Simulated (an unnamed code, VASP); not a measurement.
# AlAs in two plane-wave programs

Aim: how closely do two programs agree when they are given the same cell, functional and k mesh? The cell is taken from a series of runs on this material, whose earlier steps may have relaxed, scaled, displaced or heated it; both programs get it as it stands.

Program: the unnamed code. Level of theory: plane waves, with VASP 6.6.1 beside it; HSE06. Results are calculated unless marked as measured.

## (1) Set-up

Symmetry: F-43m, No. 216, cubic system. The conventional cell has a = 5.636 Å, b = 5.636 Å, c = 5.636 Å, α = 90.00°, β = 90.00°, γ = 90.00°. As has 4 Al at 2.44 Å nearest. Al has 4 As at 2.44 Å nearest. Farther neighbours are not listed.

## (2) VASP: single point, HSE06

With cell and atoms fixed, the geometry can't cause a difference; cores, projectors, grids and the points listed under the comparison can.

Lines of VASP's logs that name or quote its potential files are left out.

The run reads the wave functions of an earlier VASP run, which isn't shown here.

The input, INCAR:

```
SYSTEM = AlAs
PREC = Accurate
ENCUT = 400
EDIFF = 1E-06
NELM = 100
ISMEAR = -1
SIGMA = 0.02
LREAL = .FALSE.
ALGO = Normal
LHFCALC = .TRUE.
AEXX = 0.25
GGA = PE
HFSCREEN = 0.208
LASPH = .TRUE.
NBANDS = 10
PRECFOCK = Fast
LORBIT = 11
LWAVE = .FALSE.
LCHARG = .FALSE.
KPAR = 8
ISIF = 2
```

The input, POSCAR:

```
AlAs
1.0
    0.0000000000      2.8181910658      2.8181910658
    2.8181910658      0.0000000000      2.8181910658
    2.8181910658      2.8181910658      0.0000000000
As Al
1 1
Direct
    0.7500000000      0.7500000000      0.7500000000
    0.0000000000      0.0000000000      0.0000000000
```

The input, KPOINTS:

```
Automatic mesh
0
Gamma
6 6 6
0 0 0
```

Potentials, in the order of the species: As and Al (PBE family, release 64).

The run is started by

```sh
$ mpirun -np 8 vasp_std
```

Numbers of over 12 decimals in the logs are rounded to 6 here.

The log of the run:

```text
[banner, memory and clock lines left out]
running    8 mpi-ranks, on    1 nodes
 distrk:  each k-point on    1 cores,    8 groups
 distr:  one band on    1 cores,    1 groups

 POSCAR found type information on POSCAR AsAl
 POSCAR found :  2 types and       2 ions
|                                                                             |
|           W    W    AA    RRRRR   N    N  II  N    N   GGGG   !!!           |
|           W    W   A  A   R    R  NN   N  II  NN   N  G    G  !!!           |
|           W    W  A    A  R    R  N N  N  II  N N  N  G       !!!           |
|           W WW W  AAAAAA  RRRRR   N  N N  II  N  N N  G  GGG   !            |
|           WW  WW  A    A  R   R   N   NN  II  N   NN  G    G                |
|           W    W  A    A  R    R  N    N  II  N    N   GGGG   !!!           |
|                                                                             |
|     For optimal performance we recommend to set                             |
|       NCORE = 2 up to number-of-cores-per-socket                            |
|     NCORE specifies how many cores store one orbital (NPAR=cpu/NCORE).      |
|     This setting can greatly improve the performance of VASP for DFT.       |
|     The default, NCORE=1 might be grossly inefficient on modern             |
|     multi-core architectures or massively parallel machines. Do your        |
|     Unfortunately you need to use the default for GW and RPA                |
|     calculations (for HF NCORE is supported but not extensively tested      |
|     yet).                                                                   |
|                                                                             |

 LDA part: xc-table for (Slater+PW92), standard interpolation
 found WAVECAR, reading the header
 POSCAR, INCAR and KPOINTS ok, starting setup
 FFT: planning ... GRIDC
 FFT: planning ... GRID_SOFT
 FFT: planning ... GRID
 reading WAVECAR
 the WAVECAR file was read successfully
 initial charge from wavefunction
 entering main loop
       N       E                     dE             d eps       ncg     rms          rms(c)
DAV:   1    -0.109573241134E+02   -0.10957E+02   -0.72618E-01   404   0.505E+00    0.897E+00
DAV:   2    -0.109607145328E+02   -0.33904E-02   -0.85827E-03   364   0.618E-01    0.583E+00
DAV:   3    -0.109597738090E+02    0.94072E-03   -0.39711E-04   380   0.128E-01    0.353E+00
DAV:   4    -0.109594251166E+02    0.34869E-03   -0.12202E-04   354   0.591E-02    0.207E+00
DAV:   5    -0.109593082015E+02    0.11692E-03   -0.38306E-05   346   0.338E-02    0.119E+00
DAV:   6    -0.109592676524E+02    0.40549E-04   -0.11154E-05   346   0.193E-02    0.681E-01
DAV:   7    -0.109592548198E+02    0.12833E-04   -0.35848E-06   348   0.113E-02    0.389E-01
DAV:   8    -0.109592507382E+02    0.40816E-05   -0.11693E-06   210   0.690E-03    0.226E-01
DAV:   9    -0.109592498220E+02    0.91624E-06   -0.58613E-07   180   0.515E-03
   1 F= -.10959250E+02 E0= -.10959250E+02  d E =-.131079E-11
```

Hardware: 8 MPI ranks of AMD EPYC 7R43 (Zen 3), shared host.

Parts of OUTCAR (step 2):

```text
ion  position               nearest neighbor table
   1  0.750  0.750  0.750-   2 2.44   2 2.44   2 2.44   2 2.44
   2  0.000  0.000  0.000-   1 2.44   1 2.44   1 2.44   1 2.44

  LATTYP: Found a face centered cubic cell.
 ALAT       =     5.6363821316

 Subroutine GETGRP returns: Found 24 space group operations
 (whereof 24 operations were pure point group operations)

The static configuration has the point symmetry T_d .

 Found     16 irreducible k-points:

   k-points           NKPTS =     16   k-points in BZ     NKDIM =    216   number of bands    NBANDS=     10

   dimension x,y,z NGX =    28 NGY =   28 NGZ =   28
   dimension x,y,z NGXF=    56 NGYF=   56 NGZF=   56

   ENCUT  =  400.0 eV  29.40 Ry    5.42 a.u.   6.50  6.50  6.50*2*pi/ulx,y,z

   NELECT =       8.0000    total number of electrons

 k-points in reciprocal lattice and weights: Automatic mesh
   0.00000000  0.00000000  0.00000000       0.005
   0.16666667  0.00000000  0.00000000       0.037
   0.33333333  0.00000000  0.00000000       0.037
   0.50000000  0.00000000  0.00000000       0.019
   0.16666667  0.16666667  0.00000000       0.028
   0.33333333  0.16666667  0.00000000       0.111
   0.50000000  0.16666667  0.00000000       0.111
  -0.33333333  0.16666667  0.00000000       0.111
  -0.16666667  0.16666667  0.00000000       0.056
[...]
-0.33333333  0.33333333  0.16666667       0.111
  -0.33333333  0.50000000  0.16666667       0.056

  exchange ACFDT corr.  =         0.00000000  see jH, gK, PRB 81, 115126

 average (electrostatic) potential at core
       1 -45.7364       2 -72.1693

 E-fermi :   4.0001

 k-point     1 :       0.0000    0.0000    0.0000
  band No.  band energies     occupation
      1      -9.6214      2.00000
      2       3.5392      2.00000
      3       3.5392      2.00000
      4       3.5392      2.00000
      5       6.5840      0.00000
      6       8.7117      0.00000
      7       8.7117      0.00000
      8       8.7117      0.00000
      9      13.5031      0.00000
    ...

 k-point     2 :       0.1667    0.0000    0.0000
  band No.  band energies     occupation
      1      -9.3161      2.00000
      2       1.3198      2.00000
      3       3.2538      2.00000
      4       3.2538      2.00000
      5       7.2846      0.00000
      6       9.1853      0.00000
      7       9.1853      0.00000
      8       9.7149      0.00000
      9      12.8028      0.00000
    ...

 k-point     3 :       0.3333    0.0000    0.0000
  band No.  band energies     occupation
      1      -8.5374      2.00000
      2      -1.4009      2.00000
      3       2.8093      2.00000
      4       2.8093      2.00000
      5       6.7589      0.00000
      6       9.3075      0.00000
      7       9.3075      0.00000
      8      12.1254      0.00000
      9      13.7043      0.00000
    ...

  Total        0.4756982      0.4756982      0.4756982     -0.0000000      0.0000000      0.0000000
  in kB       17.0255344     17.0255344     17.0255344     -0.0000000      0.0000000      0.0000000
  external PRESSURE =      17.0255344 kB  Pullay stress =       0.0000000 kB

  energy-cutoff  :      400.00
  volume of cell :       44.77
      direct lattice vectors                 reciprocal lattice vectors
     0.000000000  2.818191066  2.818191066    -0.177418773  0.177418773  0.177418773
     2.818191066  0.000000000  2.818191066     0.177418773 -0.177418773  0.177418773
     2.818191066  2.818191066  0.000000000     0.177418773  0.177418773 -0.177418773

 POSITION                                       TOTAL-FORCE (eV/Angst)
 -----------------------------------------------------------------------------------
      4.22729      4.22729      4.22729        -0.000000     -0.000000      0.000000
      0.00000      0.00000      0.00000         0.000000      0.000000     -0.000000
 -----------------------------------------------------------------------------------
    total drift:                               -0.000000     -0.000000     -0.000000

  FREE ENERGIE OF THE ION-ELECTRON SYSTEM (eV)
  ---------------------------------------------------
  free  energy   TOTEN  =       -10.9592498220 eV

  energy  without entropy=      -10.9592498220  energy(sigma->0) =      -10.95924982

 total charge
# of ion       s       p       d       tot
------------------------------------------
    1        1.206   1.740   0.026   2.972
    2        0.458   0.389   0.000   0.848
--------------------------------------------------
tot          1.664   2.129   0.026   3.819

[... 3 further parts left out ...]
```

The run ends at a pressure of 1.70 GPa.

## (3) the unnamed code: single point, HSE06

The unnamed code runs on its PAW soft_1 files.

The same cell, functional, mesh and smearing now go to the unnamed code.

The input, input.yaml:

```yaml
crystal:
  lattice:
    - [0.0, 2.8181910658, 2.8181910658]
    - [2.8181910658, 0.0, 2.8181910658]
    - [2.8181910658, 2.8181910658, 0.0]
  atoms:
    - { symbol: As, position: [0.75, 0.75, 0.75] }
    - { symbol: Al, position: [0.0, 0.0, 0.0] }
kpoints:
  mp_grid: { grid: [6, 6, 6] }
scf:
  occupations: { method: fermi_dirac, width: 0.02 }
hamiltonian:
  xc: hse06
  pseudopotentials: { kind: paw, paw: { folder: soft_1 } }
basis:
  ecutwfc: 600
output:
  forces: true
  stress: true
  write_density: true
  write_potential: true
  elf: true
  volumetric_format: npy
```

The run is started by

```sh
$ dft run input.yaml --threads 8 --pin off --max-ram 18432MiB --backend cpu --events-out ev --progress --plain --runs-dir out
```

The log of the run:

```text
Warning: output.stress: scf.convergence.dr2_threshold = 1e-7 eV (the SCF's general default) is looser than the 2e-10 eV advised for a printed stress (1e-10 eV for each atom of the cell: 2). What an SCF threshold leaves in a stress goes as its square root, and in the free energy as the threshold itself, and one threshold admits the most on a small cell: [figures from the program's tests cut] Set scf.convergence.dr2_threshold to 2e-10 eV or tighter. The threshold is an SCF's pass mark: one that does not reach it within its budget of iterations ends unconverged, or closes short of it on a stop that the run arms, and scf.convergence.dr2_threshold's page says what that costs each kind of run
Warning: output.stress: scf.exx.energy_threshold = 1e-6 eV is looser than the 2e-8 eV advised for a stress under a hybrid functional (1e-8 eV for each atom of the cell: 2). Every SCF of the exchange loop can meet its threshold on dr2 while the loop round them stops early: no threshold on dr2 bounds what that leaves in the stress. Set scf.exx.energy_threshold to 2e-8 eV or tighter. The threshold is the loop's pass mark: a loop that does not reach it within its budget of cycles ends unconverged, and scf.exx.energy_threshold's page has the law
Engine: dft, aarch64-unknown-linux-gnu
Pseudopotentials: kind: paw
Pseudopotential: As, paw, valence charge 15, recommended cutoff 420 eV (normal), soft_1/As.paw
Pseudopotential: Al, paw, valence charge 3, recommended cutoff 420 eV (normal), soft_1/Al.paw
Functional definition: HSE06
  parameter a = 0.25
  parameter omega = 0.11/bohr
  exchange = pbe_x - a*pbe_x_sr(omega) + a*exact_x_sr(omega)
  correlation = pbe_c
Crystal: 2 atoms, lattice volume = 44.765 Å³
Basis set: ecut = 600 eV, 1459 PW (Γ), exchange–correlation on 64×64×64 points (8 copies of the dense FFT grid, shifted against one another)
Bands: 13, of which v1, the nominal top of the filled ones, is band 9 counted from 1 (8 counted from 0)
Symmetry: 24 space group operations
Space group: F-43m (ITA 216), of the structure as read, at distance tolerance 3.6e-5 Å
k-points: 16 of 216 (time reversal used)
Non-local potential: As, projectors of the file, l = 0: 2, l = 1: 2, l = 2: 3, l = 3: 1
Non-local potential: Al, projectors of the file, l = 0: 2, l = 1: 2, l = 2: 1
PAW form: soft (Blöchl's): semilocal exchange-correlation on the pseudo side does not see the compensation charge
PAW frozen core: As, regenerated for the run's functional, and the local potential with it (the file was generated under x = pbe(κ = 0.804, μ = 0.219515), c = pbe(β = 0.066725))
PAW frozen core: Al, regenerated for the run's functional, and the local potential with it (the file was generated under x = pbe(κ = 0.804, μ = 0.219515), c = pbe(β = 0.066725))
PAW one-centre angular grid: As, 590 points (default); XC on 64 Gauss nodes
PAW one-centre angular grid: Al, 110 points (default); XC on 64 Gauss nodes
Initial density: superposition of atomic densities (chi_scale 0.1, normalization cell, long waves kept (reshape's long-wave potential 0.00 eV rms))
Initial wavefunctions: pseudopotential atomic-orbital guess
Functional: x = pbe(κ = 0.804, μ = 0.219515), c = pbe(β = 0.066725), warm-up for x = pbe(κ = 0.804, μ = 0.219515) + 0.25 (exact − pbe) at short range (hse, ω = 0.207870 Å⁻¹), c = pbe(β = 0.066725); HSE06 as pw.x's `hse` composes it (authors' and Libxc's form: `xc: wpbeh`)
SCF iter   1: F=—  HF=-5394.699248 eV  |F-HF|=—  |Δ(HF+E_count)|=         —  Δρ=3.70e-2  dr2=6.82e-1  ethr=1.00e-1  ⟨swp⟩=5.2  Hψ=627  notcnv=0
preconditioner: auto → none  [insulator: Δε(μ)=1.778 eV  Ē_g=10.175 eV  σ=0.020 eV  W_gap=1.00  n_scr=14 (ndim 8)  ℏωp=15.7 eV  f_vac=0.000  D(μ)=0.00/eV (n_scr^D=0)]
SCF iter   2: F=—  HF=-5394.597610 eV  |F-HF|=—  |Δ(HF+E_count)|=   1.02e-1  Δρ=1.71e-2  dr2=9.78e-2  ethr=3.79e-3  ⟨swp⟩=3.4  Hψ=499  notcnv=0
iter 3 solved again at ethr=3.70e-5 eV; its pass at ethr=5.43e-4 eV (dr2=6.67e-3 eV) is discarded
SCF iter   3: F=—  HF=-5394.588139 eV  |F-HF|=—  |Δ(HF+E_count)|=   9.47e-3  Δρ=3.73e-3  dr2=6.82e-3  ethr=3.70e-5  ⟨swp⟩=4.1  Hψ=1020  notcnv=0  defer=2
SCF iter   4: F=-5394.586322 eV  HF=-5394.586346 eV  |F-HF|=2.44e-5  |Δ(HF+E_count)|=   1.79e-3  Δρ=7.57e-4  dr2=1.49e-4  ethr=3.70e-5  ⟨swp⟩=3.2  Hψ=593  notcnv=0  defer=1
SCF 1 stopped early in 4 iterations: F = -5394.586322 eV  dr2 = 1.49e-4
  greatest PAW one-centre occupation: 0.999 electrons in one spin orbital (limit 2), on the As atom at site 0 (counted from 0), in its partial waves of l = 2
Initial density: handed on by an earlier stage of this run
Initial wavefunctions: those handed on with the density
Functional: x = pbe(κ = 0.804, μ = 0.219515) + 0.25 (exact − pbe) at short range (hse, ω = 0.207870 Å⁻¹), c = pbe(β = 0.066725); HSE06 as pw.x's `hse` composes it (authors' and Libxc's form: `xc: wpbeh`)
Exchange kernel: α = 0.2500, screened, ω = 0.2079 Å⁻¹, Wigner–Seitz truncation, v(0) = 1046.6177 eV·Å³, q-mesh 6×6×6, nearest image of the exchange supercell L = 23.91 Å, pair-density grid 18×18×18, without the augmentation charges, whose exchange is taken in its separable form by FFT convolution over the k-point mesh (sized by the pseudopotential files, 27×27×27 at the most), smooth part of the exact exchange by density-matrix convolution
Frozen-core exchange: fock
SCF iter   1: F=—  HF=-5396.332771 eV  |F-HF|=—  |Δ(HF+E_count)|=         —  Δρ=4.46e-3  dr2=5.56e-3  ethr=8.26e-6  ⟨swp⟩=5.8  Hψ=920  notcnv=0
preconditioner: auto → none  [insulator: Δε(μ)=2.035 eV  Ē_g=11.333 eV  σ=0.020 eV  W_gap=1.00  n_scr=14 (ndim 8)  ℏωp=15.7 eV  f_vac=0.003  D(μ)=0.00/eV (n_scr^D=0)]
SCF iter   2: F=—  HF=-5396.325911 eV  |F-HF|=—  |Δ(HF+E_count)|=   6.86e-3  Δρ=2.26e-3  dr2=1.48e-3  ethr=8.26e-6  ⟨swp⟩=4.0  Hψ=715  notcnv=0
SCF iter   3: F=—  HF=-5396.325666 eV  |F-HF|=—  |Δ(HF+E_count)|=   2.44e-4  Δρ=4.79e-4  dr2=3.16e-4  ethr=5.40e-6  ⟨swp⟩=2.0  Hψ=406  notcnv=0
SCF iter   4: F=—  HF=-5396.329681 eV  |F-HF|=—  |Δ(HF+E_count)|=   4.01e-3  Δρ=4.03e-4  dr2=3.40e-5  ethr=1.96e-7  ⟨swp⟩=4.2  Hψ=739  notcnv=0
SCF iter   5: F=—  HF=-5396.329651 eV  |F-HF|=—  |Δ(HF+E_count)|=   3.05e-5  Δρ=2.60e-5  dr2=5.10e-6  ethr=1.78e-7  ⟨swp⟩=3.0  Hψ=455  notcnv=0
SCF iter   6: F=-5396.329698 eV  HF=-5396.329699 eV  |F-HF|=5.95e-7  |Δ(HF+E_count)|=   4.80e-5  Δρ=5.30e-5  dr2=8.85e-7  ethr=6.34e-10  ⟨swp⟩=5.1  Hψ=801  notcnv=0  defer=1
SCF 2 stopped early in 6 iterations: F = -5396.329698 eV  dr2 = 8.85e-7
hybrid outer 1: dexx = +4.706e-3 eV, tail = 1.97e-5 eV
Exchange kernel: α = 0.2500, screened, ω = 0.2079 Å⁻¹, Wigner–Seitz truncation, v(0) = 1046.6177 eV·Å³, q-mesh 6×6×6, nearest image of the exchange supercell L = 23.91 Å, pair-density grid 18×18×18, without the augmentation charges, whose exchange is taken in its separable form by FFT convolution over the k-point mesh (sized by the pseudopotential files, 27×27×27 at the most), smooth part of the exact exchange by density-matrix convolution
Frozen-core exchange: fock
SCF iter   1: F=—  HF=-5396.329911 eV  |F-HF|=—  |Δ(HF+E_count)|=         —  Δρ=4.90e-5  dr2=3.84e-7  ethr=5.46e-7  ⟨swp⟩=3.6  Hψ=457  notcnv=0
preconditioner: auto → none  [insulator: Δε(μ)=2.058 eV  Ē_g=11.332 eV  σ=0.020 eV  W_gap=1.00  n_scr=14 (ndim 8)  ℏωp=15.7 eV  f_vac=0.005  D(μ)=0.00/eV (n_scr^D=0)]
SCF iter   2: F=—  HF=-5396.329911 eV  |F-HF|=—  |Δ(HF+E_count)|=   2.09e-7  Δρ=1.27e-5  dr2=5.60e-8  ethr=2.00e-9  ⟨swp⟩=4.0  Hψ=656  notcnv=0
SCF iter   3: F=—  HF=-5396.329911 eV  |F-HF|=—  |Δ(HF+E_count)|=   8.22e-9  Δρ=3.42e-6  dr2=2.94e-8  ethr=1.76e-10  ⟨swp⟩=4.0  Hψ=562  notcnv=0
SCF iter   4: F=-5396.329912 eV  HF=-5396.329912 eV  |F-HF|=1.50e-9  |Δ(HF+E_count)|=   2.00e-7  Δρ=3.41e-6  dr2=3.14e-9  ethr=2.68e-11  ⟨swp⟩=4.3  Hψ=643  notcnv=0  defer=1
SCF 3 converged in 4 iterations: F = -5396.329912 eV  dr2 = 3.14e-9
  Residual-converged pass: ⟨swp⟩=2.5  Hψ=335  notcnv=0  max |occ|·‖R‖ = 2.3e-6 eV (tolerance 2.4e-6 eV)  dr2=3.14e-9  dr2_onsite=4.97e-10  max |Δocc| = 0.0e0
hybrid outer 2: dexx = +2.603e-7 eV, tail = 1.27e-8 eV, Δε = 2.88e-3 eV (about 1.09e-4 eV left of the loop's levels)
hybrid SCF converged: 2 outer / 10 inner (+4 warm-up), last move |dexx| = 2.60e-7 eV, tail = 1.27e-8 eV
Stability not checked: this state was not tested for a lower state beside it, because the functional holds exact exchange (a hybrid, or Hartree-Fock), whose exchange loop this test does not read (fock_operator; see scf.lower_state_search)
Free energy (F): -5396.329912 eV
Frozen-core exchange: fock
Harris-Foulkes:  -5396.329912 eV  (|F-HF|=1.50e-9)
Internal energy: -5396.329912 eV  (E = F + TS)
E sigma→0 (E₀):  -5396.329912 eV
Fermi energy:    6.835313 eV
--- Per-component energies (eV) ---
  E_band       = -314.054867
  E_kinetic    = 120.920896
  E_local      = -2369.605631  (includes V_loc(G=0)·N_el)
  E_nonlocal   = -384.923057
  E_hartree    = 1292.305824
  E_xc         = -88.508385
  E_vxc        = -83.978308  (∫ρ·V_xc dr)
  E_exx        = -65.001629  (= α·E_x^exact, valence–valence)
  E_paw        = -2438.067679  (= ΣΔE_a)
  E_vpaw       = -51.077868  (= ΣTr[D̂ρ^β])
  E_aug_tail   = 0.000015  (compensation charges beyond the density's cutoff)
  E_ewald      = -1462.645181
  E_core_change = -0.805085  (= ΣΔE_core)
  E_smearing   = -0.000000  (= −TS)
  E_closure    = 0.000000  (closes the sum)
  Σ components = -5396.329912   (vs F -5396.329912, Δ=0.00e0)
--- Forces (eV/Å), atoms counted from 1 ---
  atom   1  As     0.00000000     0.00000000     0.00000000
  atom   2  Al    -0.00000000     0.00000000    -0.00000000
  max |Σ_I F_I| component: 1.85e-16 eV/Å
--- Stress (GPa, compression-positive) ---
        1.926135      -0.000000      -0.000000
        0.000000       1.926135       0.000000
       -0.000000       0.000000       1.926135
  P = ⅓ Tr σ = 1.9261 GPa (19.261 kbar)
--- Band table (eV; the first three rows and the last of 16) ---
  k-point 0: bands = [... 5 lower, -7.3223, 5.8064, 5.8064, 5.8064, 8.8741, 10.9936]
  k-point 1: bands = [... 5 lower, -7.0177, 3.5943, 5.5226, 5.5226, 9.5701, 11.4651]
  k-point 2: bands = [... 5 lower, -6.2405, 0.8777, 5.0802, 5.0802, 9.0419, 11.5768]
  k-point 15: bands = [... 5 lower, -5.0233, 0.0790, 2.5696, 2.8638, 9.7085, 10.7701]
  guard bands above this table: 2 of the run's 13 bands. The solve was not asked for them (output.publish_guard_bands: true or output.eigenvalues: true publishes all)
```

Together with a second run for the bands (not shown), it took 3.1 min on 8 threads of Arm Neoverse V2, shared host.

The run ends at a pressure of 1.93 GPa.

## (4) Differences

Known differences besides the potentials themselves: exact exchange at q = 0 is treated differently, which shows on coarse meshes; VASP keeps PBE cores, the unnamed code makes them for the functional; the data sets hold 18 valence electrons in the unnamed code (on its PAW soft_1 files) and 8 in VASP; the cutoff is 600 eV in the unnamed code and 400 eV in VASP; VASP takes a coarser grid for exact exchange (PRECFOCK = Fast). Total energies have different zeros and are not compared.

Both answers:

```csv
quantity,unnamed code,VASP,difference
pressure (GPa),1.93,1.70,+0.22
gap on the k mesh (eV),2.058,2.066,-0.008
```

A gap on the mesh is an upper bound, since the band edges may lie between its points.

## (5) Outcome

```json
{
 "difference in gap on the k mesh (single point, HSE06)": "-0.0082 eV"
}
```

**Reading.** The difference in gap on the k mesh is -0.0082 eV (single point, HSE06), within the 0.08 eV picked in this series as the mark of a large difference. The data sets hold unlike numbers of valence electrons (18 in the unnamed code and 8 in VASP), so part of the differences may come from the potentials. How closely two codes agree says nothing of how well the functional describes the real material.

[Lines on the potential files, build, host, timing and source positions are cut from VASP's logs without a mark.]

[Logs are printed without paths, hosts, clocks, repeated set-up lines and the standing remarks that a program may print on its own settings, such as how far it seeks lower states.]

[Hosts, paths, dates, database ids (printed as entryN), source tags and the programs' standing remarks are cut or masked in the printed files.]

[VASP runs that did not converge can be left out without a line of their own.]
